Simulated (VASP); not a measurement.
# Interfaces in Pb/SnS2/Pb, part 2 of 3

Wanted: work functions of both faces and the states inside the barrier.

VASP 6.6.1; PBE; plane waves and PAW (Pb, S, Sn).

So far. Step 2 (Surface relaxation): The run ended after 47 ionic steps, 0.104 eV below its first step, once the forces on the free atoms met EDIFFG = -0.03.

### 3. Vacuum level and density of states

A static run writes the electrostatic potential without exchange and correlation (LVHAR), which is flat in the vacuum and gives the level to count from. The dipole correction cancels the field that unlike faces would set up across the vacuum.

File INCAR:

```
SYSTEM = SnPb4S2
PREC = Normal
ENCUT = 300
EDIFF = 1E-06
NELM = 120
ISMEAR = -1
SIGMA = 0.1
LREAL = Auto
ALGO = Fast
GGA = PE
NBANDS = 64
LORBIT = 11
LWAVE = .FALSE.
LCHARG = .TRUE.
IDIPOL = 3
LDIPOL = .TRUE.
DIPOL = 0.5 0.5 0.5
LVHAR = .TRUE.
LVACPOTAV = .TRUE.
LELF = .TRUE.
NEDOS = 1500
```

File POSCAR:

```
SnPb4S2
1.0
    3.6800000000      0.0000000000      0.0000000000
   -1.8400000000      3.1869734859      0.0000000000
    0.0000000000      0.0000000000     47.6617617562
Pb S Sn
8 4 2
Direct
    0.0000000000      0.0000000000      0.1689578192
    0.3333333300      0.6666666700      0.2257004431
    0.6666666700      0.3333333300      0.2856079202
    0.0000000000      0.0000000000      0.3436969418
    0.0000000000      0.0000000000      0.6563030582
    0.3333333300      0.6666666700      0.7143920798
    0.6666666700      0.3333333300      0.7742995569
    0.0000000000      0.0000000000      0.8310421808
    0.3333333300      0.6666666700      0.4017235160
    0.6666666700      0.3333333300      0.4653551979
    0.3333333300      0.6666666700      0.5346448021
    0.6666666700      0.3333333300      0.5982764840
    0.0000000000      0.0000000000      0.4344977668
    0.0000000000      0.0000000000      0.5655022332
```

File KPOINTS:

```
Automatic mesh
0
Gamma
8 8 1
0 0 0
```

PAW data sets: Pb, S and Sn (PBE family, release 64).

Launch:

```sh
$ mpirun -np 4 vasp_std
```

Output:

```text
[banner, memory and clock lines left out]
running    4 mpi-ranks, on    1 nodes
 distrk:  each k-point on    4 cores,    1 groups
 distr:  one band on    1 cores,    4 groups

 POSCAR found type information on POSCAR PbS Sn
 POSCAR found :  3 types and      14 ions
 LDA part: xc-table for (Slater+PW92), standard interpolation
 POSCAR, INCAR and KPOINTS ok, starting setup
 FFT: planning ... GRIDC
 FFT: planning ... GRID_SOFT
 FFT: planning ... GRID
 WAVECAR not read
 entering main loop
       N       E                     dE             d eps       ncg     rms          rms(c)
DAV:   1     0.253581066296E+03    0.25358E+03   -0.14843E+04  1304   0.493E+02
DAV:   2    -0.220279257299E+02   -0.27561E+03   -0.25665E+03  1672   0.114E+02
DAV:   3    -0.547276559489E+02   -0.32700E+02   -0.31969E+02  1584   0.417E+01
DAV:   4    -0.558574846675E+02   -0.11298E+01   -0.11266E+01  1704   0.859E+00
DAV:   5    -0.558801270375E+02   -0.22642E-01   -0.22637E-01  1648   0.122E+00    0.165E+01
RMM:   6    -0.682829906721E+02   -0.12403E+02   -0.15005E+00  1559   0.205E+00    0.190E+01
RMM:   7    -0.652241645518E+02    0.30588E+01   -0.16445E+00  1593   0.193E+00    0.143E+01
RMM:   8    -0.575768178641E+02    0.76473E+01   -0.67325E-01  1593   0.141E+00    0.615E+00
RMM:   9    -0.555197810511E+02    0.20570E+01   -0.71566E-01  1656   0.139E+00    0.463E+00
RMM:  10    -0.545552196201E+02    0.96456E+00   -0.97715E-02  1401   0.692E-01    0.250E+00
RMM:  11    -0.544997551010E+02    0.55465E-01   -0.28559E-02  1606   0.354E-01    0.205E+00
RMM:  12    -0.544198441343E+02    0.79911E-01   -0.42513E-02  1584   0.402E-01    0.101E+00
RMM:  13    -0.544068351155E+02    0.13009E-01   -0.28119E-02  1609   0.346E-01    0.284E-01
RMM:  14    -0.544065627552E+02    0.27236E-03   -0.50840E-03  1695   0.180E-01    0.188E-01
RMM:  15    -0.544059696052E+02    0.59315E-03   -0.80280E-04  1578   0.836E-02    0.814E-02
RMM:  16    -0.544056893143E+02    0.28029E-03   -0.26338E-04  1619   0.456E-02    0.305E-02
RMM:  17    -0.544056777147E+02    0.11600E-04   -0.54232E-05  1642   0.207E-02    0.197E-02
RMM:  18    -0.544056834461E+02   -0.57314E-05   -0.36979E-05  1592   0.139E-02    0.101E-02
RMM:  19    -0.544057038384E+02   -0.20392E-04   -0.84999E-06  1568   0.718E-03    0.696E-03
RMM:  20    -0.544057347607E+02   -0.30922E-04   -0.19699E-05  1595   0.615E-03    0.519E-03
RMM:  21    -0.544057378494E+02   -0.30887E-05   -0.12741E-06  1274   0.268E-03    0.285E-03
RMM:  22    -0.544057521713E+02   -0.14322E-04   -0.93542E-07  1294   0.181E-03    0.240E-03
RMM:  23    -0.544057703101E+02   -0.18139E-04   -0.75110E-07  1310   0.140E-03    0.111E-03
RMM:  24    -0.544057873830E+02   -0.17073E-04   -0.44293E-07  1234   0.102E-03    0.187E-03
RMM:  25    -0.544057944789E+02   -0.70959E-05   -0.16714E-07  1050   0.831E-04    0.575E-04
RMM:  26    -0.544057979158E+02   -0.34370E-05   -0.28074E-08   782   0.476E-04    0.613E-04
RMM:  27    -0.544057997076E+02   -0.17918E-05   -0.37201E-08   783   0.465E-04    0.321E-04
RMM:  28    -0.544058000162E+02   -0.30854E-06   -0.85972E-09   632   0.423E-04
|                                                                             |
|           W    W    AA    RRRRR   N    N  II  N    N   GGGG   !!!           |
|           W    W   A  A   R    R  NN   N  II  NN   N  G    G  !!!           |
|           W    W  A    A  R    R  N N  N  II  N N  N  G       !!!           |
|           W WW W  AAAAAA  RRRRR   N  N N  II  N  N N  G  GGG   !            |
|           WW  WW  A    A  R   R   N   NN  II  N   NN  G    G                |
|           W    W  A    A  R    R  N    N  II  N    N   GGGG   !!!           |
|                                                                             |
|     Did not find any points to average over, which means that no vacuum     |
|     field-free region was found. Please increase the size of  your cell     |
|     in the dimension of the dipole correction to obtain accurate            |
|     workfunction values.                                                    |
|                                                                             |

   1 F= -.54405800E+02 E0= -.54303787E+02  d E =-.204026E+00
```

Elapsed: 42 s, on 4 MPI ranks of AMD EPYC 7R43, shared host; peak memory 0.55 GiB; 2.8 min of CPU time.

Parts of OUTCAR (step 3):

```text
The static configuration has the point symmetry D_3d.

 Found     10 irreducible k-points:

   k-points           NKPTS =     10   k-points in BZ     NKDIM =     10   number of bands    NBANDS=     64

   NELECT =      64.0000    total number of electrons

 E-fermi :   2.1284

 k-point     1 :       0.0000    0.0000    0.0000
  band No.  band energies     occupation
    ...
     24       0.3984      2.00000
     25       0.4278      2.00000
     26       0.4278      2.00000
     27       1.4151      1.99840
     28       1.6077      1.98910
     29       2.7952      0.00254
     30       3.1532      0.00007
     31       4.1804      0.00000
     32       4.2163      0.00000
     33       4.6230      0.00000
    ...

 k-point     2 :       0.1250    0.0000    0.0000
  band No.  band energies     occupation
    ...
     24       0.0950      2.00000
     25       0.4573      2.00000
     26       0.4994      2.00000
     27       1.7458      1.95735
     28       1.8042      1.92481
     29       3.1684      0.00006
     30       3.3385      0.00001
     31       4.1079      0.00000
     32       4.1269      0.00000
     33       4.8151      0.00000
    ...

  Total       -2.6437835     -2.6437835      0.8514747     -0.0000000      0.0000000      0.0000000
  in kB       -7.5777471     -7.5777471      2.4405401     -0.0000000      0.0000000      0.0000000
  external PRESSURE =      -4.2383180 kB  Pullay stress =       0.0000000 kB

 POSITION                                       TOTAL-FORCE (eV/Angst)
 -----------------------------------------------------------------------------------
      0.00000      0.00000      8.05283         0.000000     -0.000000     -0.007489
     -0.00000      2.12465     10.75728        -0.000000      0.000000     -0.015208
      1.84000      1.06232     13.61258         0.000000      0.000000     -0.015919
      0.00000      0.00000     16.38120         0.000000      0.000000     -0.024014
      0.00000      0.00000     31.28056         0.000000      0.000000      0.024014
     -0.00000      2.12465     34.04919         0.000000     -0.000000      0.015919
      1.84000      1.06232     36.90448         0.000000      0.000000      0.015208
      0.00000      0.00000     39.60893         0.000000      0.000000      0.007489
     -0.00000      2.12465     19.14685        -0.000000     -0.000000      0.003370
      1.84000      1.06232     22.17965        -0.000000      0.000000      0.016548
     -0.00000      2.12465     25.48211        -0.000000      0.000000     -0.016548
      1.84000      1.06232     28.51491         0.000000      0.000000     -0.003370
      0.00000      0.00000     20.70893         0.000000     -0.000000     -0.009658
      0.00000      0.00000     26.95283         0.000000      0.000000      0.009658
 -----------------------------------------------------------------------------------
    total drift:                               -0.000000      0.000000      0.000000

  FREE ENERGIE OF THE ION-ELECTRON SYSTEM (eV)
  ---------------------------------------------------
  free  energy   TOTEN  =       -54.4058000162 eV

  energy  without entropy=      -54.2017739621  energy(sigma->0) =      -54.30378699

 vacuum level on the upper side and lower side of the slab         6.068         6.068

 total charge
# of ion       s       p       d       tot
------------------------------------------
    1        1.728   1.220   0.042   2.990
    2        1.744   1.266   0.059   3.069
    3        1.731   1.278   0.056   3.065
    4        1.746   1.137   0.053   2.937
    5        1.746   1.137   0.053   2.937
    6        1.731   1.278   0.056   3.065
    7        1.744   1.266   0.059   3.069
    8        1.728   1.220   0.042   2.990
    9        1.366   2.327   0.000   3.693
   10        1.367   2.327   0.000   3.695
   11        1.367   2.327   0.000   3.695
   12        1.366   2.327   0.000   3.693
   13        1.293   1.473   0.353   3.119
   14        1.293   1.473   0.353   3.119
--------------------------------------------------
tot         21.952  22.055   1.128  45.135

[... 7 parts as in an earlier step ...]

[... 6 further parts left out ...]
```

This step gave:

* electronic cycles: 28
* Fermi energy: 2.128 eV
* DOS at the Fermi level: 6.166 states/eV/cell
* vacuum levels: 6.068, 6.068 eV
* work functions of the upper and lower face: 3.940, 3.940 eV

The density of states has structure finer than the step of the table below, so its rows give means over 1 eV, whole bins alone (the curve runs from -12.0 to 8.00 eV). Peaks (eV: height): total -2.2: 13.2, 2.6: 9.53, 4.7: 14.0, 5.5: 11.7; Pb s -9.0: 2.96, -8.0: 5.16, -7.5: 5.75, -7.0: 6.03; Pb p -1.9: 4.53, 2.6: 5.31, 3.3: 4.26, 4.5: 4.06; Pb d 1.1: 0.410, 2.6: 0.559, 6.3: 1.05, 7.2: 0.847; S p -4.0: 2.14, -2.3: 4.23, 0.9: 1.10, 4.7: 1.43.

Table of density of states by energy, zero at the Fermi level; means over each step; values in states/eV/cell:

| energy (eV) | total | Pb s | Pb p | Pb d | S p | Sn s | Sn p |
| --- | --- | --- | --- | --- | --- | --- | --- |
| -11 | 0.536 | 0.412 | 0.0111 | 0 | 3.1e-4 | 3.0e-4 | 1.2e-4 |
| -10 | 2.04 | 1.54 | 0.0877 | 0.00231 | 0.00244 | 0.00216 | 6.7e-4 |
| -9 | 3.30 | 2.47 | 0.163 | 0.0117 | 0.0191 | 0.0499 | 0.00182 |
| -8 | 7.78 | 4.50 | 0.192 | 0.0335 | 0.332 | 1.20 | 0.0125 |
| -7 | 6.18 | 4.02 | 0.0803 | 0.0233 | 0.235 | 0.649 | 0.0122 |
| -6 | 1.20 | 0.0572 | 0.00947 | 5.1e-4 | 0.320 | 0.0433 | 0.259 |
| -5 | 3.03 | 0.0388 | 0.0275 | 0.00195 | 0.946 | 0.00683 | 0.688 |
| -4 | 4.99 | 0.0335 | 0.186 | 0.00594 | 1.75 | 0.0252 | 0.925 |
| -3 | 7.14 | 0.0720 | 1.45 | 0.0349 | 2.15 | 0.0233 | 0.451 |
| -2 | 11.8 | 0.298 | 3.56 | 0.116 | 3.05 | 0.0183 | 0.192 |
| -1 | 5.11 | 0.282 | 2.68 | 0.122 | 0.253 | 0.0276 | 0.0196 |
| 0 | 6.15 | 0.268 | 2.71 | 0.167 | 0.504 | 0.357 | 0.0480 |
| 1 | 7.69 | 0.160 | 3.09 | 0.315 | 0.868 | 0.610 | 0.0739 |
| 2 | 7.35 | 0.198 | 3.97 | 0.348 | 0.174 | 0.0766 | 0.102 |
| 3 | 8.38 | 0.110 | 4.02 | 0.423 | 0.216 | 0.0195 | 0.497 |
| 4 | 10.9 | 0.110 | 3.52 | 0.373 | 0.696 | 0.0122 | 1.69 |
| 5 | 11.8 | 0.0892 | 2.84 | 0.406 | 1.11 | 0.0115 | 1.78 |
| 6 | 8.33 | 0.0843 | 1.70 | 0.802 | 0.271 | 0.00642 | 0.316 |
| 7 | 5.62 | 0.0830 | 0.334 | 0.706 | 0.176 | 0.00684 | 0.0849 |

The planar average of the electrostatic potential oscillates, so the rows of the table below give means over windows of 2 Å about each position, cut where the curve ends. Its maxima inside the range that stand out by 2 % of the span (Å: eV): 9.4: 1.08, 12.1: 1.60, 15.0: 1.27, 17.9: 2.66, 19.9: -5.72, 21.4: -6.89, 23.8: 4.74, 26.2: -6.89, 27.8: -5.72, 29.7: 2.66, 32.7: 1.27, 35.5: 1.60, 38.2: 1.08. Its minima: 8.1: -9.25, 10.8: -9.25, 13.6: -9.22, 16.3: -9.33, 19.2: -10.3, 20.8: -9.75, 22.1: -10.5, 25.5: -10.5, 26.9: -9.75, 28.5: -10.3, 31.3: -9.33, 34.0: -9.22, 36.9: -9.25, 39.6: -9.25.

Zero at the Fermi level. Planar average of the electrostatic potential against height; means over each step:

height (Å), planar average of the electrostatic potential (eV) and a bar from the least value:
```
        0        3.9 ##############################
        2        3.9 ##############################
        4        3.9 ##############################
        6        3.2 ############################
        8       -6.1 ######
       10       -4.2 ##########
       12       -2.3 ###############
       14       -5.4 #######
       16       -5.6 #######
       18       -1.0 ##################
       20       -8.4 
       22       -6.9 ####
       24        3.3 ############################
       26       -8.5 
       28       -7.9 #
       30       -1.1 ##################
       32       -4.3 ##########
       34       -6.1 ######
       36       -3.3 #############
       38       -3.3 #############
       40       -5.3 ########
       42        3.6 #############################
       44        3.9 ##############################
       46        3.9 ##############################
```

Density of states in the PAW spheres, an atom over height of the layer and energy from the Fermi level.

Ten even steps from '0' (0.00 states/eV) to '9' (1.08 states/eV), each cell a mean:
```
43241311314234
42341211214324
42330000003324
43330000003334
33330000003333
45433022033454
56537266273565
33328399382333
12225277252221
11114244241111
00004333340000
00005444450000
00004433440000
00002322320000
00002322320000
00002322320000
00001100110000
00000000000000
11101211210111
67631211213676
75661411416657
65561511516556
```
Columns: height of the layer (Å) from 8.1 to 39.6 (not evenly spaced); rows upwards: energy from the Fermi level (eV) from -7.9 to 0.5.

Electrostatic potential energy in the ca plane at fractional y = 0.000, with atoms of Pb and Sn within 0.2 Å of it. With pseudopotentials it is smooth inside the atoms' cores, unlike the true potential.

Values in eV, 6 rows by 16 columns, each cell a mean:
```
  5   4   4  -7 -29 -17   4   0 -27 -25   2   7   7   3 -23 -29
  4   1   1   1 -13  -3   5   3 -10  -8   3   6   6   4  -7 -11
  3  -7  -5   4   3   4   4   1   3   2   1   6   6   1   2   3
  3  -5  -3   4   0   3   5   2   1   1   2   6   6   2   1   1
  4   3   3  -2 -20  -8   5   3 -17 -15   3   6   7   4 -13 -19
  5   5   4  -9 -31 -19   4  -1 -29 -27   1   7   7   3 -25 -30
```
Columns run along c (16.0 Å, from fractional 0.25 to 0.59 of the cell; values clipped at the 3rd and 97th percentile), rows up along a (3.7 Å). Atoms in or near the plane, at fractional coordinates: Pb at (0.34, 0.00), Sn at (0.43, 0.00), Sn at (0.57, 0.00).

Valence density in the ca plane at fractional y = 0.000, with atoms of Pb and Sn within 0.2 Å of it. It is the smooth field of the valence electrons, not physical close to the nuclei.

Values in e/Å³, 6 rows by 16 columns, each cell a mean:
```
0.10 0.07 0.04 0.06 0.08 0.14 0.18 0.20 0.07 0.10 0.16 0.11 0.13 0.02 0.01 0.06
0.12 0.13 0.08 0.11 0.13 0.11 0.19 0.16 0.08 0.18 0.22 0.23 0.21 0.06 0.03 0.14
0.14 0.19 0.11 0.16 0.18 0.09 0.10 0.07 0.10 0.31 0.20 0.18 0.32 0.12 0.05 0.26
0.14 0.18 0.10 0.15 0.17 0.09 0.12 0.09 0.09 0.28 0.20 0.19 0.29 0.10 0.04 0.23
0.11 0.11 0.06 0.09 0.11 0.12 0.20 0.19 0.07 0.14 0.22 0.22 0.17 0.04 0.02 0.11
0.09 0.07 0.04 0.06 0.08 0.14 0.15 0.20 0.08 0.09 0.13 0.06 0.12 0.02 0.01 0.05
```
Columns run along c (16.0 Å, from fractional 0.20 to 0.54 of the cell), rows up along a (3.7 Å). Atoms in or near the plane, at fractional coordinates: Pb at (0.34, 0.00), Sn at (0.43, 0.00).

ELF in the ca plane at fractional y = 0.000, with atoms of Pb and Sn within 0.2 Å of it. It is the smooth field of the valence electrons, not physical close to the nuclei.

Ten even steps from '0' (0.00) to '9' (0.96), each cell a mean:
```
00112233368999995100147888752000000001478887
11123333347999983011246777753210000012467777
22245654335788741134555566655431001345566655
32467775323455411257765323567763002577754234
33478876322232111367775212567774003677753114
32468875322344311367765222567774002677753224
22356664334677631145665445566652001456665445
11234443347899972112346777654320000123467776
11112233358999984100147888752100000001478887
00111223369999996100147888752000000001477887
```
Columns run along c (16.0 Å, from fractional 0.25 to 0.59 of the cell), rows up along a (3.7 Å). Atoms in or near the plane, at fractional coordinates: Pb at (0.34, 0.00), Sn at (0.43, 0.00), Sn at (0.57, 0.00).

The map of layer states is cut here 0.5 eV above the Fermi level, so it leaves out the states above that.

The vacuum level lies 3.94 eV above the Fermi level at the upper face; both faces agree, as the slab has next to no dipole.

The program found no field-free point at its default tolerance, but its printed level agrees with the flat part of the planar average.

On this mesh the fine structure of the density of states is sampling noise, and high empty states may be cut by the number of bands.

### 4. Derived quantities

This step: slab, PBE; plane waves and PAW (VASP 6.6.1).

No new run; the numbers come from the runs before.

[end of part 2 of 3]

[Lines on the potential files, build, host, timing and source positions are cut from VASP's logs without a mark.]

[Logs are printed without paths, hosts, clocks, repeated set-up lines and the standing remarks that a program may print on its own settings, such as how far it seeks lower states.]

[Hosts, paths, dates, database ids (printed as entryN), source tags and the programs' standing remarks are cut or masked in the printed files.]

[Runs that stopped without an error message from VASP are left out.]

[In band tables of VASP the shares of atoms and orbitals are scaled to a sum of 1 inside the atoms' spheres.]
